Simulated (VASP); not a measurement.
OSZICAR of a VASP run on CoPt (L1_0):

### OSZICAR
```
       N       E                     dE             d eps       ncg     rms          rms(c)
DAV:   1     0.101450669620E+03    0.10145E+03   -0.88937E+03 12278   0.151E+03
DAV:   2    -0.123119880690E+02   -0.11376E+03   -0.10537E+03 12618   0.288E+02
DAV:   3    -0.164584610041E+02   -0.41465E+01   -0.39889E+01 14186   0.665E+01
DAV:   4    -0.165106134841E+02   -0.52152E-01   -0.52112E-01 14284   0.648E+00
DAV:   5    -0.165121298012E+02   -0.15163E-02   -0.15163E-02 14850   0.120E+00    0.183E+01
DAV:   6    -0.180292853792E+02   -0.15172E+01   -0.16590E+01 12476   0.977E+01    0.226E+01
DAV:   7    -0.150247247110E+02    0.30046E+01   -0.11215E+01 15104   0.960E+01    0.894E+00
DAV:   8    -0.149359673864E+02    0.88757E-01   -0.52306E-01 14224   0.113E+01    0.411E+00
DAV:   9    -0.148526135477E+02    0.83354E-01   -0.15294E-01 16602   0.946E+00    0.107E+00
DAV:  10    -0.148505526002E+02    0.20609E-02   -0.16032E-02 17926   0.175E+00    0.409E-01
DAV:  11    -0.148501428000E+02    0.40980E-03   -0.99490E-04 17098   0.680E-01    0.207E-01
DAV:  12    -0.148499308013E+02    0.21200E-03   -0.16407E-04 17436   0.284E-01    0.754E-02
DAV:  13    -0.148498999421E+02    0.30859E-04   -0.36541E-05 16658   0.110E-01    0.335E-02
DAV:  14    -0.148499002458E+02   -0.30369E-06   -0.21756E-05 17954   0.584E-02    0.134E-02
DAV:  15    -0.148499001915E+02    0.54315E-07   -0.75454E-07 14520   0.190E-02
   1 F= -.14849900E+02 E0= -.14850190E+02  d E =-.148499E+02  mag=     2.2082
       N       E                     dE             d eps       ncg     rms          rms(c)
DAV:   1    -0.148503535976E+02   -0.45335E-03   -0.19172E-02 12840   0.122E+00    0.139E-01
DAV:   2    -0.148503307852E+02    0.22812E-04   -0.13072E-03 14830   0.107E+00    0.201E-01
DAV:   3    -0.148500554530E+02    0.27533E-03   -0.89551E-04 14496   0.919E-01    0.662E-02
DAV:   4    -0.148499986225E+02    0.56831E-04   -0.12929E-04 16660   0.180E-01    0.198E-02
DAV:   5    -0.148499963547E+02    0.22678E-05   -0.99804E-06 15746   0.438E-02    0.934E-03
DAV:   6    -0.148499963786E+02   -0.23933E-07   -0.23844E-06 14722   0.146E-02    0.609E-03
DAV:   7    -0.148499962680E+02    0.11062E-06   -0.15869E-07  8730   0.744E-03    0.339E-03
DAV:   8    -0.148499962060E+02    0.61977E-07   -0.12846E-07  8570   0.380E-03
   2 F= -.14849996E+02 E0= -.14850273E+02  d E =-.960145E-04  mag=     2.2066
```

Q: Which electronic solver shows in the log?

A: It is blocked Davidson (ALGO = Normal, or the opening steps of other solvers). The INCAR had ALGO = Normal.

Q: How was spin treated?

A: Collinear spin (ISPIN = 2): the summary line carries one mag value, 2.21 μB in the cell.

Q: Can the final energy be trusted as converged?

A: Self-consistency was reached. It stopped with EDIFF = 1E-7, NELM = 100, NSW = 30 and EDIFFG = -0.01 after 2 ionic steps (PBEsol GGA, plane waves, VASP's PBE PAW potentials (set 64)).

The compound is CoPt in the L1_0 structure. This run relaxes it. Symmetry was kept, so distortions that lower it aren't found.
